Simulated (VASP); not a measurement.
Level of theory: r2SCAN meta-GGA, VASP's PBE PAW potentials (set 64) (plane waves; VASP).

VASP input:

**INCAR**
```
SYSTEM=LiCl
PREC=Accurate; ENCUT=600; LREAL=.FALSE.
LASPH=.TRUE.
EDIFF=1E-7; NELM=100; ALGO=Normal
LMIXTAU=.TRUE.
ISMEAR=0; SIGMA=0.05
METAGGA=R2SCAN
ISIF=2
LWAVE=.FALSE.; LCHARG=.FALSE.
```

### KPOINTS
```
K-points
0
gamma
 8 8 8
0 0 0
```

### POSCAR
```
LiCl
1
    0.0000000000     2.5458048417     2.5458048417
    2.5458048417     0.0000000000     2.5458048417
    2.5458048417     2.5458048417     0.0000000000
Li Cl
1 1
Direct
  0.0098200772  -0.0098200772   0.0098200772
  0.5000000000   0.5000000000   0.5000000000
```

POTCAR, in this order: Li_sv Cl (PBE.64 set). Program: vasp_std.

The run wrote:

OSZICAR:
```
       N       E                     dE             d eps       ncg     rms          rms(c)
DAV:   1     0.422988915622E+02    0.42299E+02   -0.47011E+03  1062   0.116E+03
DAV:   2    -0.121417405203E+02   -0.54441E+02   -0.52157E+02  1392   0.183E+02
DAV:   3    -0.145102318279E+02   -0.23685E+01   -0.23661E+01  1357   0.456E+01
DAV:   4    -0.145748642995E+02   -0.64632E-01   -0.64514E-01  1611   0.703E+00
DAV:   5    -0.145755341049E+02   -0.66981E-03   -0.66977E-03  1424   0.709E-01    0.261E+00
DAV:   6    -0.125186665516E+02    0.20569E+01   -0.64254E-01  1554   0.810E+00    0.285E+00
DAV:   7    -0.125322810916E+02   -0.13615E-01   -0.23831E-01  1357   0.564E+00    0.373E-01
DAV:   8    -0.126058242830E+02   -0.73543E-01   -0.19800E-01  1063   0.549E+00    0.901E-01
DAV:   9    -0.125487236474E+02    0.57101E-01   -0.65417E-02  1129   0.388E+00    0.790E-01
DAV:  10    -0.125625373893E+02   -0.13814E-01   -0.16823E-02  1347   0.167E+00    0.135E-01
DAV:  11    -0.125882602932E+02   -0.25723E-01   -0.16110E-02  1062   0.208E+00    0.538E-02
DAV:  12    -0.125849648055E+02    0.32955E-02   -0.34281E-03  1233   0.857E-01    0.178E-01
DAV:  13    -0.125884826785E+02   -0.35179E-02   -0.36720E-03  1081   0.879E-01    0.162E-02
DAV:  14    -0.125887137443E+02   -0.23107E-03   -0.24690E-04  1111   0.243E-01    0.130E-02
DAV:  15    -0.125887353620E+02   -0.21618E-04   -0.26709E-05  1253   0.772E-02    0.856E-03
DAV:  16    -0.125887172261E+02    0.18136E-04   -0.57286E-06  1185   0.408E-02    0.158E-03
DAV:  17    -0.125887053234E+02    0.11903E-04   -0.10432E-06  1174   0.164E-02    0.240E-03
DAV:  18    -0.125887123440E+02   -0.70206E-05   -0.80770E-07  1128   0.151E-02    0.847E-04
DAV:  19    -0.125887143562E+02   -0.20121E-05   -0.19423E-07  1108   0.708E-03    0.433E-04
DAV:  20    -0.125887151529E+02   -0.79676E-06   -0.35802E-08  1117   0.320E-03    0.379E-04
DAV:  21    -0.125887140312E+02    0.11217E-05   -0.30265E-08   613   0.268E-03    0.150E-04
DAV:  22    -0.125887146115E+02   -0.58030E-06   -0.12673E-08   557   0.202E-03    0.102E-04
DAV:  23    -0.125887143003E+02    0.31123E-06   -0.18616E-09   546   0.634E-04    0.562E-05
DAV:  24    -0.125887143510E+02   -0.50680E-07   -0.49933E-09   545   0.120E-03
   1 F= -.12588714E+02 E0= -.12588714E+02  d E =-.184238E-17
```

### OUTCAR
```
------------------------ aborting loop because EDIFF is reached ----------------------------------------
  FORCE on cell =-STRESS in cart. coord.  units (eV):
  Direction    XX          YY          ZZ          XY          YZ          ZX
  --------------------------------------------------------------------------------------
  Total       -0.0328141     -0.0091058     -0.0328141     -0.0000000      0.0000000      0.0000000
  in kB       -1.5931823     -0.4421019     -1.5931823     -0.0000000      0.0000000      0.0000000
  external PRESSURE =      -1.2094889 kB  Pullay stress =       0.0000000 kB
  volume of cell :       33.00
      direct lattice vectors                 reciprocal lattice vectors
     0.000000000  2.545804842  2.545804842    -0.196401543  0.196401543  0.196401543
     2.545804842  0.000000000  2.545804842     0.196401543 -0.196401543  0.196401543
     2.545804842  2.545804842  0.000000000     0.196401543  0.196401543 -0.196401543
 POSITION                                       TOTAL-FORCE (eV/Angst)
 -----------------------------------------------------------------------------------
      2.54580      0.05000      2.54580         0.000000     -0.045114      0.000000
      2.54580      2.54580      2.54580         0.000000      0.045114      0.000000
 -----------------------------------------------------------------------------------
    total drift:                                0.000001     -0.002261      0.000001
  FREE ENERGIE OF THE ION-ELECTRON SYSTEM (eV)
  ---------------------------------------------------
  free  energy   TOTEN  =       -12.5887143510 eV

  energy  without entropy=      -12.5887143510  energy(sigma->0) =      -12.58871435
```
(Selected blocks of OUTCAR.)

The compound is LiCl in the rock salt structure. This cell was strained or had an atom moved on purpose.
